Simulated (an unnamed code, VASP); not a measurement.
# Ta2CS2 (Ta2CS2 MXene bilayer, AB) in two plane-wave programs

Aim: how closely do two programs agree when they are given the same cell, functional and k mesh? Of the first pair: The structure shown is the start of the unnamed-code relaxation below; VASP solves that cell, so the two are compared at the walk's first step.

Program: the unnamed code. Level of theory: plane waves, with VASP 6.6.1 beside it; PBE with D3(BJ). Results are calculated unless marked as measured.

## Step 1: Set-up

The cell holds 10 atoms: 4 S, 4 Ta and 2 C. Its edges and angles: a = 3.226 Å, b = 3.226 Å, c = 54.266 Å, α = 90.0°, β = 90.0°, γ = 120.0°. Vacuum lies along c. The height across the vacuum is the one that the program set for its solve, not the one typed.

## Step 2: unnamed code: relaxation, PBE with D3(BJ)

The unnamed code runs on its PAW soft_1 files.

The two programs are compared at the cell with which this relaxation starts, whose forces are those of its first step.

input.yaml reads:

```yaml
crystal:
  lattice:
    - [3.22608, 0.0, 0.0]
    - [-1.61304, 2.7938672346, 0.0]
    - [0.0, 0.0, 33.2327961502]
  atoms:
    - { symbol: S, position: [0.3333333333, 0.6666666667, 0.2708168148] }
    - { symbol: Ta, position: [0.6666666667, 0.3333333333, 0.3245370558] }
    - { symbol: C, position: [0.0, 0.0, 0.3628403395] }
    - { symbol: Ta, position: [0.3333333333, 0.6666666667, 0.4011436232] }
    - { symbol: S, position: [0.6666666667, 0.3333333333, 0.4548638642] }
    - { symbol: S, position: [0.6666666667, 0.3333333333, 0.5451361358] }
    - { symbol: Ta, position: [0.0, 0.0, 0.5988563768] }
    - { symbol: C, position: [0.3333333333, 0.6666666667, 0.6371596605] }
    - { symbol: Ta, position: [0.6666666667, 0.3333333333, 0.6754629442] }
    - { symbol: S, position: [0.0, 0.0, 0.7291831852] }
  periodic: [true, true, false]
kpoints:
  mp_grid: { grid: [12, 12, 1] }
hamiltonian:
  xc: pbe
  dispersion: d3bj
  pseudopotentials: { kind: paw, paw: { folder: soft_1 } }
scf:
  occupations: { method: fermi_dirac, width: 0.05 }
relax:
  f_tol: 0.01
  max_steps: 90
  cell: {}
```

Command:

```sh
> dft run input.yaml --threads 4 --pin off --max-ram 8192MiB --backend cpu --events-out ev --progress --plain --runs-dir out
```

Numbers of over 12 decimals in the logs are rounded to 6 here.

The program printed:

```text
Warning: crystal.periodic: the lattice vector that does not repeat stood 0.000° off the slab's normal, 33.233 Å along it as the deck builds it. The run solves the slab on a vector along the normal, 54.266 Å long, with every atom where it was (on the deck's vector they left 18.00 Å outside them, and the widest stretch free of ions among them is 3.00 Å). A fractional position that the run reports is one of the run's ce [...]
crystal.periodic: the lattice vector that does not repeat stood 0.000° off the slab's normal, 33.233 Å along it as the deck builds it. The run solves the slab on a vector along the normal, 54.266 Å long, with every atom where it was (on the deck's vector they left 18.00 Å outside them, and the widest stretch free of ions among them is 3.00 Å). A fractional position that the run reports is one of the run's cell, which [...]
Engine: dft, x86_64-unknown-linux-gnu
Pseudopotentials: kind: paw
Pseudopotential: S, paw, valence charge 6, recommended cutoff 420 eV (normal), soft_1/S.paw
Pseudopotential: Ta, paw, valence charge 13, recommended cutoff 420 eV (normal), soft_1/Ta.paw
Pseudopotential: C, paw, valence charge 4, recommended cutoff 420 eV (normal), soft_1/C.paw
Functional definition: PBE
  parameter kappa = 0.804
  parameter beta = 0.066725
  exchange = pbe_x(kappa = kappa, mu = beta*pi^2/3)
  correlation = pbe_c(beta = beta)
Crystal: 10 atoms, lattice volume = 489.109 Å³
Basis set: ecut = 420 eV, 9721 PW (Γ), exchange–correlation on 48×48×750 points (8 copies of the dense FFT grid, shifted against one another)
Bands: 52, of which v1, the nominal top of the filled ones, is band 42 counted from 1 (41 counted from 0)
Symmetry: 12 space group operations
Space group: P-3m1 (ITA 164), of the structure as read, at distance tolerance 7.9e-5 Å
k-points: 19 of 144
Non-local potential: S, projectors of the file, l = 0: 2, l = 1: 2, l = 2: 1
Non-local potential: Ta, projectors of the file, l = 0: 3, l = 1: 2, l = 2: 2, l = 3: 1
Non-local potential: C, projectors of the file, l = 0: 2, l = 1: 2, l = 2: 1
[...]
SCF iter   2: F=—  HF=-43856.211747 eV  |F-HF|=—  |Δ(HF+E_count)|=   7.44e-4  Δρ=2.99e-4  dr2=8.74e-4  ethr=6.41e-6  ⟨swp⟩=3.6  Hψ=2220  notcnv=0
SCF iter   3: F=—  HF=-43856.211246 eV  |F-HF|=—  |Δ(HF+E_count)|=   5.01e-4  Δρ=1.11e-4  dr2=1.16e-4  ethr=1.04e-6  ⟨swp⟩=2.9  Hψ=1873  notcnv=0
SCF iter   4: F=—  HF=-43856.211214 eV  |F-HF|=—  |Δ(HF+E_count)|=   3.15e-5  Δρ=1.83e-5  dr2=8.27e-6  ethr=1.38e-7  ⟨swp⟩=4.3  Hψ=2685  notcnv=0
SCF iter   5: F=-43856.211213 eV  HF=-43856.211214 eV  |F-HF|=6.15e-7  |Δ(HF+E_count)|=   5.01e-7  Δρ=6.00e-6  dr2=8.40e-7  ethr=1.19e-9  ⟨swp⟩=8.3  Hψ=5554  notcnv=0
SCF 4 converged in 5 iterations: F = -43856.211213 eV  dr2 = 8.40e-7
relax step   4: F+E_penalty+E_count = -43856.21121303 eV  Δ(F+E_penalty+E_count) = -7.271e-3 eV  max|allowed force component| = 3.556e-2 eV/Å  Δτ_max = 0.0251 Å  P = +0.238 N/m  Ω = 498.202 Å³  energy of the carried Pulay correction = -1.219e-3 eV  fix = [c, alpha, beta]  reactions: c +0.000 N/m  (5 SCF iters, dr2 threshold 1.00e-6 eV, accepted)
[...]
relax step   5: F+E_penalty+E_count = -43856.21127046 eV  Δ(F+E_penalty+E_count) = -5.743e-5 eV  max|allowed force component| = 1.121e-2 eV/Å  Δτ_max = 0.0014 Å  P = +0.045 N/m  Ω = 498.512 Å³  energy of the carried Pulay correction = -1.260e-3 eV  fix = [c, alpha, beta]  reactions: c +0.000 N/m  (4 SCF iters, dr2 threshold 7.90e-8 eV, accepted)
[...]
relax step   6: F+E_penalty+E_count = -43856.21126713 eV  Δ(F+E_penalty+E_count) = +3.333e-6 eV  max|allowed force component| = 3.571e-3 eV/Å  Δτ_max = 0.0020 Å  P = +0.007 N/m  Ω = 498.604 Å³  energy of the carried Pulay correction = -1.273e-3 eV  fix = [c, alpha, beta]  reactions: c +0.000 N/m  (6 SCF iters, dr2 threshold 7.86e-9 eV, accepted)
[...]
relax step   7: F+E_penalty+E_count = -43856.21274407 eV  Δ(F+E_penalty+E_count) = -1.477e-3 eV  max|allowed force component| = 3.642e-3 eV/Å  Δτ_max = 0.0000 Å  P = +0.035 N/m  Ω = 498.604 Å³  fix = [c, alpha, beta]  reactions: c +0.000 N/m  stress off target by 3.46e-2 N/m on what of the cell is left free  SCF on the basis re-selected at this cell (its energy is not comparable with the rows above)  (6 SCF iters)
basis re-selected at this cell: Δ(F+E_penalty+E_count) = -1.477e-3 eV, ΔP = +0.028 N/m vs the last step (what re-selecting the basis moved, of the pressure what is left beyond the Pulay correction that the steps carried, after the strain that the cell walked since its last selection, with what the two solves' SCF thresholds leave and, on support functions, any second-order correction that the steps lacked; it is no m [...]
SCF converged after 6 iterations
Free energy (F): -43856.212744 eV
Harris-Foulkes:  -43856.212744 eV  (|F-HF|=1.38e-9)
Internal energy: -43856.186667 eV  (E = F + TS)
E sigma→0 (E₀):  -43856.199705 eV
Entropy (-TS):   -0.026077 eV (-2.608 meV/atom)
Fermi energy:    -5.353841 eV
--- Per-component energies (eV) ---
  E_band       = -2145.189745
  E_kinetic    = 2168.696766
  E_local      = -561903.021320  (includes V_loc(G=0)·N_el)
  E_nonlocal   = 142.587181
  E_hartree    = 279649.611464
  E_xc         = -1737.962386
  E_vxc        = -1385.837907  (∫ρ·V_xc dr)
  E_paw        = -35853.138263  (= ΣΔE_a)
  E_vpaw       = -466.837303  (= ΣTr[D̂ρ^β])
  E_aug_tail   = 0.000414  (compensation charges beyond the density's cutoff)
  E_ewald      = 273680.804892
  E_disp       = -3.765414  (pairwise vdW)
  E_smearing   = -0.026077  (= −TS)
  E_closure    = 0.000000  (closes the sum)
  Σ components = -43856.212744   (vs F -43856.212744, Δ=0.00e0)
--- Forces (eV/Å), atoms counted from 1 ---
  atom   1  S     -0.00000000    -0.00000000    -0.00157827
  atom   2  Ta    -0.00000000    -0.00000000     0.00364152
  atom   3  C     -0.00000000    -0.00000000    -0.00352178
  atom   4  Ta     0.00000000     0.00000000     0.00080371
  atom   5  S      0.00000000     0.00000000     0.00018888
  atom   6  S     -0.00000000    -0.00000000    -0.00018888
  atom   7  Ta     0.00000000    -0.00000000    -0.00080371
  atom   8  C      0.00000000     0.00000000     0.00352178
  atom   9  Ta     0.00000000     0.00000000    -0.00364152
  atom  10  S      0.00000000     0.00000000     0.00157827
  max |Σ_I F_I| component: 5.78e-18 eV/Å
--- 2D stress c σ (N/m, compression-positive) ---
        0.034619       0.000000      -0.000000
        0.000000       0.034619       0.000000
       -0.000000       0.000000       0.000000
  P = ½ c Tr σ = 0.0346 N/m
--- Relaxed structure (6 steps of the walk, 6 accepted, 1 SCFs on fresh bases) ---
  F+E_penalty+E_count = -43856.21274407 eV   max|allowed force component| = 3.642e-3 eV/Å   (the final SCF, on the basis selected at the relaxed cell)
  cell:  # Å, volume = 498.6041 Å³
    - [3.257244, 0.0, 0]
    - [-1.628622, 2.820856, 0]
    - [0, 0, 54.265592]
  atoms:
    - { symbol: S, position: [0.333333, 0.666667, 0.172094] }
    - { symbol: Ta, position: [0.666667, 0.333333, 0.202080] }
    - { symbol: C, position: [9.529062008698755e-18, 1.1102230246493905e-17, 0.223880] }
    - { symbol: Ta, position: [0.333333, 0.666667, 0.245749] }
    - { symbol: S, position: [0.666667, 0.333333, 0.275633] }
    - { symbol: S, position: [0.666667, 0.333333, 0.336777] }
    - { symbol: Ta, position: [5.739451173326184e-18, 1.1102230246493905e-17, 0.366661] }
    - { symbol: C, position: [0.333333, 0.666667, 0.388530] }
    - { symbol: Ta, position: [0.666667, 0.333333, 0.410330] }
    - { symbol: S, position: [-7.541785079634509e-18, 1.1102230246493891e-17, 0.440316] }
```

Wall time 94 s (4 threads of Intel Xeon Platinum 8259CL at 2.50GHz (Skylake/Cascade Lake), shared host); peak memory 1.2 GiB.

## Step 3: VASP: single point, PBE with D3(BJ), start cell, pair 1

The same cell, functional, mesh and smearing now go to VASP, with its own data sets.

Lines of VASP's logs that name or quote its potential files are left out.

INCAR reads:

```
SYSTEM = Ta2CS2
PREC = Accurate
ENCUT = 520
EDIFF = 1E-06
NELM = 120
ISMEAR = -1
SIGMA = 0.05
LREAL = .FALSE.
ALGO = Normal
GGA = PE
IVDW = 12
NBANDS = 48
LASPH = .TRUE.
LORBIT = 11
LWAVE = .FALSE.
LCHARG = .FALSE.
ISIF = 2
LDIPOL = .TRUE.
IDIPOL = 3
DIPOL = 0.5 0.5 0.306
LVHAR = .TRUE.
GGA_COMPAT = .FALSE.
NELMDL = -8
KPAR = 2
```

POSCAR reads:

```
Ta2CS2
1.0
    3.2260800000      0.0000000000      0.0000000000
   -1.6130400000      2.7938670000      0.0000000000
    0.0000000000      0.0000000000     54.2655920000
S Ta C
4 4 2
Direct
    0.3333333333      0.6666666667      0.1658509503
    0.6666666667      0.3333333333      0.2785632192
    0.6666666667      0.3333333333      0.3338468693
    0.0000000000      0.0000000000      0.4465591382
    0.6666666667      0.3333333333      0.1987497713
    0.3333333333      0.6666666667      0.2456643982
    0.0000000000      0.0000000000      0.3667456903
    0.6666666667      0.3333333333      0.4136603172
    0.0000000000      0.0000000000      0.2222070847
    0.3333333333      0.6666666667      0.3902030038
```

KPOINTS reads:

```
Automatic mesh
0
Gamma
12 12 1
0 0 0
```

PAW data sets: S, Ta_pv and C (PBE family, release 64).

Command:

```sh
> mpirun -np 2 vasp_std
```

The program printed:

```text
[banner, memory and clock lines left out]
running    2 mpi-ranks, on    1 nodes
 distrk:  each k-point on    1 cores,    2 groups
 distr:  one band on    1 cores,    1 groups

 POSCAR found type information on POSCAR S TaC
 POSCAR found :  3 types and      10 ions
 LDA part: xc-table for (Slater+PW92), standard interpolation
|                                                                             |
|           W    W    AA    RRRRR   N    N  II  N    N   GGGG   !!!           |
|           W    W   A  A   R    R  NN   N  II  NN   N  G    G  !!!           |
|           W    W  A    A  R    R  N N  N  II  N N  N  G       !!!           |
|           W WW W  AAAAAA  RRRRR   N  N N  II  N  N N  G  GGG   !            |
|           WW  WW  A    A  R   R   N   NN  II  N   NN  G    G                |
|           W    W  A    A  R    R  N    N  II  N    N   GGGG   !!!           |
|                                                                             |
|     One of the lattice vectors is very long (>50 A), but AMIN is rather     |
|     large. This can spoil convergence since charge sloshing might occur     |
|     along the long lattice vector. If problems with convergence are         |
|     observed, try to decrease AMIN to a smaller value (e.g. 0.01).          |
|     Note: This warning only applies if the self-consistency cycle is        |
|     used.                                                                   |
|                                                                             |

 POSCAR, INCAR and KPOINTS ok, starting setup
 FFT: planning ... GRIDC
 FFT: planning ... GRID_SOFT
 FFT: planning ... GRID
 WAVECAR not read
 entering main loop
       N       E                     dE             d eps       ncg     rms          rms(c)
DAV:   1     0.592682032414E+03    0.59268E+03   -0.37039E+04  2288   0.129E+03
DAV:   2    -0.415517766640E+02   -0.63423E+03   -0.62133E+03  2368   0.300E+02
DAV:   3    -0.981995465825E+02   -0.56648E+02   -0.55759E+02  2184   0.832E+01
DAV:   4    -0.100700357230E+03   -0.25008E+01   -0.24763E+01  2416   0.182E+01
DAV:   5    -0.100796164834E+03   -0.95808E-01   -0.95606E-01  2432   0.329E+00
DAV:   6    -0.100800394888E+03   -0.42301E-02   -0.42266E-02  2472   0.660E-01
DAV:   7    -0.100800579916E+03   -0.18503E-03   -0.18488E-03  2472   0.125E-01
DAV:   8    -0.100800591880E+03   -0.11964E-04   -0.11961E-04  2320   0.269E-02    0.398E+01
DAV:   9    -0.909688901301E+02    0.98317E+01   -0.53667E+01  2248   0.274E+01    0.199E+01
DAV:  10    -0.907141012614E+02    0.25479E+00   -0.63111E+00  2184   0.934E+00    0.684E+00
DAV:  11    -0.905655378246E+02    0.14856E+00   -0.16067E+00  2392   0.695E+00    0.213E+00
DAV:  12    -0.905632672738E+02    0.22706E-02   -0.62898E-01  2584   0.539E+00    0.101E+00
DAV:  13    -0.905179639977E+02    0.45303E-01   -0.28428E-01  2576   0.360E+00    0.676E-01
DAV:  14    -0.905113250782E+02    0.66389E-02   -0.49645E-02  2312   0.147E+00    0.305E-01
[...]
DAV:  24    -0.905121297989E+02   -0.67241E-04   -0.48977E-06  1656   0.513E-03    0.295E-03
DAV:  25    -0.905121469136E+02   -0.17115E-04   -0.50285E-07  1416   0.238E-03    0.123E-03
DAV:  26    -0.905121607413E+02   -0.13828E-04   -0.11489E-07  1216   0.147E-03    0.101E-03
DAV:  27    -0.905121794872E+02   -0.18746E-04   -0.34704E-07  1336   0.140E-03    0.973E-04
DAV:  28    -0.905121839515E+02   -0.44642E-05   -0.51911E-08  1152   0.814E-04    0.378E-04
DAV:  29    -0.905121870015E+02   -0.30501E-05   -0.82303E-08  1232   0.650E-04    0.316E-04
DAV:  30    -0.905121881964E+02   -0.11949E-05   -0.17535E-08  1136   0.402E-04    0.152E-04
DAV:  31    -0.905121888333E+02   -0.63688E-06   -0.11927E-08  1144   0.240E-04
   1 F= -.94217519E+02 E0= -.94204969E+02  d E =-.250996E-01
```

OUTCAR, selected parts (step 3):

```text
ion  position               nearest neighbor table
   1  0.333  0.667  0.166-   5 2.58   5 2.58   5 2.58
   2  0.667  0.333  0.279-   6 2.58   6 2.58   6 2.58
   3  0.667  0.333  0.334-   7 2.58   7 2.58   7 2.58
   4  0.000  0.000  0.447-   8 2.58   8 2.58   8 2.58
   5  0.667  0.333  0.199-   9 2.26   9 2.26   9 2.26   1 2.58   1 2.58   1 2.58   6 3.15   6 3.15
                             6 3.15
   6  0.333  0.667  0.246-   9 2.26   9 2.26   9 2.26   2 2.58   2 2.58   2 2.58   5 3.15   5 3.15
                             5 3.15
   7  0.000  0.000  0.367-  10 2.26  10 2.26  10 2.26   3 2.58   3 2.58   3 2.58   8 3.15   8 3.15
                             8 3.15
   8  0.667  0.333  0.414-  10 2.26  10 2.26  10 2.26   4 2.58   4 2.58   4 2.58   7 3.15   7 3.15
                             7 3.15
   9  0.000  0.000  0.222-   5 2.26   6 2.26   5 2.26   5 2.26   6 2.26   6 2.26
  10  0.333  0.667  0.390-   8 2.26   7 2.26   8 2.26   8 2.26   7 2.26   7 2.26

  LATTYP: Found a hexagonal cell.
 ALAT       =     3.2260800000
 C/A-ratio  =    16.8209071071

 Subroutine GETGRP returns: Found 12 space group operations
 (whereof  6 operations were pure point group operations)

The static configuration has the point symmetry C_3v.
 The point group associated with its full space group is D_3d.

 Found     19 irreducible k-points:

   k-points           NKPTS =     19   k-points in BZ     NKDIM =     19   number of bands    NBANDS=     48

   dimension x,y,z NGX =    24 NGY =   24 NGZ =  420
   dimension x,y,z NGXF=    48 NGYF=   48 NGZF=  840

   ENCUT  =  520.0 eV  38.22 Ry    6.18 a.u.   6.00  6.00100.90*2*pi/ulx,y,z

   NELECT =      76.0000    total number of electrons

 k-points in reciprocal lattice and weights: Automatic mesh
   0.00000000  0.00000000  0.00000000       0.007
   0.08333333  0.00000000  0.00000000       0.042
   0.16666667  0.00000000  0.00000000       0.042
   0.25000000  0.00000000  0.00000000       0.042
   0.33333333  0.00000000  0.00000000       0.042
   0.41666667  0.00000000  0.00000000       0.042
   0.50000000  0.00000000  0.00000000       0.021
   0.08333333  0.08333333  0.00000000       0.042
   0.16666667  0.08333333  0.00000000       0.083
[...]
0.33333333  0.25000000  0.00000000       0.083
   0.33333333  0.33333333  0.00000000       0.014

 dipolmoment           0.000000      0.000000     -0.000002 electrons x Angstroem

 average (electrostatic) potential at core
       1 -93.1711       2 -93.2031       3 -93.2031       4 -93.1711       5 -45.2357
       6 -45.2423       7 -45.2423       8 -45.2358       9 -56.7845      10 -56.7845

 E-fermi :  -1.5409

 k-point     1 :       0.0000    0.0000    0.0000
  band No.  band energies     occupation
    ...
     36      -1.8058      1.99003
     37      -1.7899      1.98632
     38      -1.7899      1.98632
     39      -1.5038      0.64516
     40      -1.5038      0.64516
     41      -1.4013      0.11551
     42      -1.4013      0.11551
     43       0.1522      0.00000
     44       0.1522      0.00000
     45       0.1539      0.00000
    ...

 k-point     2 :       0.0833    0.0000    0.0000
  band No.  band energies     occupation
    ...
     34      -2.5359      2.00000
     35      -2.2979      2.00000
     36      -2.2967      2.00000
     37      -2.2575      2.00000
     38      -2.0106      1.99983
     39      -1.3277      0.02774
     40      -1.1667      0.00112
     41      -1.1541      0.00087
     42      -1.0765      0.00018
     43       0.1327      0.00000
    ...

 k-point     3 :       0.1667    0.0000    0.0000
  band No.  band energies     occupation
    ...
     34      -3.1227      2.00000
     35      -2.6850      2.00000
     36      -2.6356      2.00000
     37      -2.6343      2.00000
     38      -2.4613      2.00000
     39      -1.2724      0.00926
     40      -0.9690      0.00002
     41      -0.8962      0.00001
     42      -0.8435      0.00000
     43       0.0992      0.00000
    ...

 Edisp (eV)   -3.70533

  Total      -5.65968    -5.65968   -23.09427    -0.00000     0.00000     0.00000
  in kB     -18.53946   -18.53945   -75.65010    -0.00000     0.00000     0.00000
  external pressure =      -37.58 kB  Pullay stress =        0.00 kB

  energy-cutoff  :      520.00
  volume of cell :      489.11
      direct lattice vectors                 reciprocal lattice vectors
     3.226080000  0.000000000  0.000000000     0.309973714  0.178963422  0.000000000
    -1.613040000  2.793867000  0.000000000     0.000000000  0.357926845  0.000000000
     0.000000000  0.000000000 54.265592000     0.000000000  0.000000000  0.018427883

 POSITION                                       TOTAL-FORCE (eV/Angst)
 -----------------------------------------------------------------------------------
     -0.00000      1.86258      9.00000         0.000000     -0.000000      1.958268
      1.61304      0.93129     15.11640        -0.000000     -0.000000     -2.232368
      1.61304      0.93129     18.11640         0.000000      0.000000      2.232368
      0.00000      0.00000     24.23280         0.000000      0.000000     -1.958268
      1.61304      0.93129     10.78527         0.000000     -0.000000     -0.013129
     -0.00000      1.86258     13.33112        -0.000000      0.000000      0.045306
      0.00000      0.00000     19.90167        -0.000000     -0.000000     -0.045306
      1.61304      0.93129     22.44752        -0.000000      0.000000      0.013129
      0.00000      0.00000     12.05820        -0.000000      0.000000     -0.027047
     -0.00000      1.86258     21.17460        -0.000000      0.000000      0.027047
 -----------------------------------------------------------------------------------
    total drift:                               -0.000000     -0.000000     -0.000181

  FREE ENERGIE OF THE ION-ELECTRON SYSTEM (eV)
  ---------------------------------------------------
  free  energy   TOTEN  =       -94.2175191803 eV

  energy  without entropy=      -94.1924195618  energy(sigma->0) =      -94.20496937

 vacuum level on the upper side and lower side of the slab         3.760         3.760

 total charge
# of ion       s       p       d       tot
------------------------------------------
    1        1.365   2.309   0.000   3.674
    2        1.371   2.307   0.000   3.678
    3        1.371   2.307   0.000   3.678
    4        1.365   2.309   0.000   3.674
    5        0.286   6.213   2.282   8.781
    6        0.287   6.212   2.282   8.781
    7        0.287   6.212   2.282   8.781
    8        0.286   6.213   2.282   8.781
    9        0.862   1.532   0.000   2.394
   10        0.862   1.532   0.000   2.394
--------------------------------------------------
tot          8.342  37.145   9.128  54.615

[... 3 further parts left out ...]
```

[end of part 1 of 2]

[Lines on the potential files, build, host, timing and source positions are cut from VASP's logs without a mark.]

[Logs are printed without paths, hosts, clocks, repeated set-up lines and the standing remarks that a program may print on its own settings, such as how far it seeks lower states.]

[Hosts, paths, dates, database ids (printed as entryN), source tags and the programs' standing remarks are cut or masked in the printed files.]

[VASP runs that did not converge can be left out without a line of their own.]
